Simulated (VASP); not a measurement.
Computed with TPSS meta-GGA, VASP's PBE PAW potentials (set 64) (plane waves; VASP).

The input files of a VASP run:

### INCAR
```
EDIFF=1E-6
LASPH=.TRUE.   # aspherical one-centre terms
ISMEAR=1
ISIF=3   # ions, shape and volume
LMIXTAU=.TRUE.
METAGGA=TPSS
LCHARG=.FALSE.
SIGMA=0.1   # width (eV)
PREC=Accurate
ENCUT=520
EDIFFG=-0.01   # ionic stop
NELM=100
SYSTEM=NbN
NSW=60   # most ionic steps
ALGO=Normal   # blocked Davidson
LWAVE=.FALSE.
LREAL=.FALSE.
IBRION=2   # conjugate gradients
LMAXMIX=4
```

KPOINTS:
```
kpoints
0
G
  13 13 13
```

**POSCAR**
```
NbN
1
    0.0000000000     2.1950000000     2.1950000000
    2.1950000000     0.0000000000     2.1950000000
    2.1950000000     2.1950000000     0.0000000000
Nb N
1 1
Direct
  0.0000000000   0.0000000000   0.0000000000
  0.5000000000   0.5000000000   0.5000000000
```

POTCAR, in this order: Nb_sv N (PBE.64 set). Program: vasp_std.

Problem. What will the output report for the number of irreducible k-points (NKPTS), largest plane-wave count, number of space-group operations, FFT grid (NGX, NGY, NGZ)?

Solution. 
- number of irreducible k-points (NKPTS) = 84
- largest plane-wave count = 584
- number of space-group operations = 48
- FFT grid (NGX, NGY, NGZ) = 24 × 24 × 24

The compound is NbN in the rock salt structure, the cubic δ form, which competes with hexagonal ones. This run relaxes it. Symmetry was kept, so distortions that lower it aren't found. VASP warned that the highest band is occupied, so more bands are needed.
